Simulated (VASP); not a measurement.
A cell of PbS (rock salt) near equilibrium:

```xyz
2
Lattice="0.0000 2.9500 2.9500 2.9500 0.0000 2.9500 2.9500 2.9500 0.0000" Properties=species:S:1:pos:R:3 pbc="T T T"
Pb     0.0000     0.0000     0.0000
S      2.9500     2.9500     2.9500
```

The numbers are results of PBEsol GGA, VASP's PBE PAW potentials (set 64) (plane waves; VASP), not measurements.

Unless said otherwise, spin-orbit coupling is left out, though it shifts the bands of the heavy elements here.

| run | ΔE (meV/atom) | σxx | σyy | σzz | largest shear component, with its sign (GPa) | gap (eV) |
|---|---|---|---|---|---|---|
| as it is | 0.0 | 0.06 | 0.06 | 0.06 | 0.00 | 0.19 |
| after one change | 0.2 | 0.06 | 0.06 | 0.06 | -0.20 | 0.15 |
Stress is in GPa, positive when the cell is compressed; gaps are those on the k-mesh, and 0.00 means metallic.

Task: What was changed between the two runs?
A) isotropic strain of -4.0 %
B) shear strain γ_xy = +1.0 %
C) biaxial strain of +0.5 % in the xz plane
D) isotropic strain of +1.0 %

Result: B, shear strain γ_xy = +1.0 %

The compound is PbS in the rock salt structure.
